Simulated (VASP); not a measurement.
Data:

```xyz
4
Lattice="1.6579 -2.7879 0.0000 1.6579 2.7879 0.0000 0.0000 0.0000 5.3987" Properties=species:S:1:pos:R:3 pbc="T T T"
Ga     1.6579    -0.9320     2.7039
Ga     1.6579     0.9320     0.0045
N      1.6579    -0.9437     4.7302
N      1.6579     0.9437     2.0308
```

These are PBE GGA, VASP's PBE PAW potentials (set 64) (plane waves; VASP) values and carry that method's errors. Settings: 600 eV cut-off, 10×10×6 Γ-centred mesh, Gaussian smearing of 0.050 eV, potentials Ga_d N.

Give the stress tensor in GPa (positive for a compressed cell).

```
-10.65    0.00    0.00
  0.00   -4.76    0.00
  0.00    0.00  -11.32
```
The pressure is its mean diagonal, -8.91 GPa.

The compound is GaN in the wurtzite structure. This cell was strained or had an atom moved on purpose. Symmetry was kept, so distortions that lower it aren't found.
